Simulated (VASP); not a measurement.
VASP runs on ZnS (space group F-43m) share one base input (PBEsol GGA, plane waves, VASP's PBE PAW potentials (set 64)) and change the settings named in each case.

File POSCAR:
```
ZnS
1
    0.0000000000     2.7513300000     2.7513300000
    2.7513300000     0.0000000000     2.7513300000
    2.7513300000     2.7513300000     0.0000000000
Zn S
1 1
Direct
  0.0000000000   0.0000000000   0.0000000000
  0.2500000000   0.2500000000   0.2500000000
```

INCAR:
```
SYSTEM = ZnS
PREC = Accurate
ENCUT = 300
EDIFF = 1E-6
NELM = 100
ALGO = Normal
LREAL = .FALSE.
LASPH = .TRUE.
ISMEAR = 0
SIGMA = 0.01
GGA = PS
LMAXMIX = 4
LWAVE = .FALSE.
LCHARG = .FALSE.
ISIF = 2
```

### KPOINTS
```
kpoints
0
G
  5 5 5
0.5 0.5 0.5
```

POTCAR, in this order: Zn S (PBE.64 set). Program: vasp_std.

| change | E(σ→0) (eV/atom) | pressure (GPa) |
|---|---|---|
| base run | -3.7651 | -5.31 |
| EDIFF = 1E-01 | -3.7666 | -1.72 |
| ISMEAR = -5, SIGMA removed | -3.7651 | -5.31 |
| ISYM = 0 | -3.7651 | -5.31 |
| IVDW = 13 | -3.9321 | ? |

Question: What belongs in the gap?

Answer: 
- IVDW = 13, pressure (GPa): -6.54

Energies of different potentials or functionals have different zeros.  At 300 eV the pressure can carry a Pulay error. With EDIFF = 1E-01 the run stops before the density is self-consistent: the energy hardly shows it, but the pressure of -1.72 GPa is an artefact, against -5.31 GPa when converged.

Left out are runs that ran out of time, are held back, or changed the cell or the kind of run, fixed moments of cells without a moment, rows past the twelfth, gaps on odd meshes, pressures of charged cells and columns that move by less than the noise.

The structure comes from a computed database's ZnS entry; how it stands against other phases isn't given here. The cell was not relaxed at this level, its lattice was scaled by up to 2.5 %.
